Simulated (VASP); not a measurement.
Output of a VASP run:

OSZICAR:
```
       N       E                     dE             d eps       ncg     rms          rms(c)
DAV:   1     0.156913250648E+03    0.15691E+03   -0.10920E+04  3839   0.187E+03
DAV:   2    -0.142134846448E+01   -0.15833E+03   -0.15434E+03  3941   0.399E+02
DAV:   3    -0.879971322205E+01   -0.73784E+01   -0.73187E+01  4732   0.922E+01
DAV:   4    -0.893471349706E+01   -0.13500E+00   -0.13486E+00  4616   0.119E+01
DAV:   5    -0.894118095515E+01   -0.64675E-02   -0.64668E-02  5721   0.231E+00    0.599E+00
DAV:   6    -0.878179571168E+01    0.15939E+00   -0.39920E-01  4515   0.963E+00    0.283E+00
DAV:   7    -0.875042659463E+01    0.31369E-01   -0.72413E-02  4972   0.497E+00    0.127E+00
DAV:   8    -0.874405824319E+01    0.63684E-02   -0.22643E-02  4186   0.148E+00    0.374E-01
DAV:   9    -0.874335697828E+01    0.70126E-03   -0.19028E-03  4879   0.748E-01    0.564E-02
DAV:  10    -0.874336308041E+01   -0.61021E-05   -0.44132E-05  4954   0.996E-02    0.241E-02
DAV:  11    -0.874336443543E+01   -0.13550E-05   -0.55954E-06  4375   0.247E-02    0.307E-03
DAV:  12    -0.874336483465E+01   -0.39922E-06   -0.39379E-07  4774   0.718E-03    0.204E-03
DAV:  13    -0.874336473346E+01    0.10119E-06   -0.32470E-08  2394   0.194E-03    0.762E-04
DAV:  14    -0.874336466980E+01    0.63665E-07   -0.92639E-09  2219   0.164E-03
   1 F= -.87433647E+01 E0= -.87431268E+01  d E =-.713487E-03
```

**OUTCAR**
```
------------------------ aborting loop because EDIFF is reached ----------------------------------------
  FORCE on cell =-STRESS in cart. coord.  units (eV):
  Direction    XX          YY          ZZ          XY          YZ          ZX
  --------------------------------------------------------------------------------------
  Total        0.0881717      0.0881717      0.0665268      0.0000000     -0.0000000      0.0000000
  in kB        3.9083064      3.9083064      2.9488718      0.0000000     -0.0000000      0.0000000
  external PRESSURE =       3.5884949 kB  Pullay stress =       0.0000000 kB
  volume of cell :       36.15
      direct lattice vectors                 reciprocal lattice vectors
     3.306362244  0.000000000  0.000000000     0.302447199  0.000000000  0.000000000
     0.000000000  3.306362244  0.000000000     0.000000000  0.302447199  0.000000000
     0.000000000  0.000000000  3.306362244     0.000000000  0.000000000  0.302447199
 POSITION                                       TOTAL-FORCE (eV/Angst)
 -----------------------------------------------------------------------------------
      1.65318      1.65318      1.60318         0.000000     -0.000000      0.175593
      0.00000      0.00000      0.00000        -0.000000      0.000000     -0.175593
 -----------------------------------------------------------------------------------
    total drift:                                0.000000      0.000000      0.000065
  FREE ENERGIE OF THE ION-ELECTRON SYSTEM (eV)
  ---------------------------------------------------
  free  energy   TOTEN  =        -8.7433646698 eV

  energy  without entropy=       -8.7426511829  energy(sigma->0) =       -8.74312684
```
(Selected blocks of OUTCAR.)

POSCAR:
```
PdIn
1
    3.3063622438     0.0000000000    -0.0000000000
    0.0000000000     3.3063622438     0.0000000000
   -0.0000000000     0.0000000000     3.3063622438
In Pd
1 1
Direct
  0.5000000000   0.5000000000   0.4848776400
  0.0000000000   0.0000000000   0.0000000000
```

Question: Write an INCAR and KPOINTS that could have produced this output.

Answer: This is not unique; one that fits is the input of the run itself, PBE GGA, plane waves, VASP's PBE PAW potentials (set 64).

### KPOINTS
```
K-points
0
Gamma
 10 10 10
0 0 0
```

INCAR:
```
LMAXMIX = 4
SYSTEM = PdIn
LCHARG = .FALSE.
ALGO = Normal
EDIFF = 1E-7   # SCF stop (eV)
ENCUT = 480
LWAVE = .FALSE.
PREC = Accurate
SIGMA = 0.1   # width (eV)
ISMEAR = 1   # Methfessel-Paxton
NELM = 100   # most electronic steps
LASPH = .TRUE.
GGA = PE   # PBE
LREAL = .FALSE.
ISIF = 2   # forces and stress, cell fixed
```

POTCAR, in this order: In_d Pd (PBE.64 set). Program: vasp_std.

The compound is PdIn in the CsCl type structure. This cell was strained or had an atom moved on purpose. The electron count is odd and the run is not spin-polarised, which forces a metal.
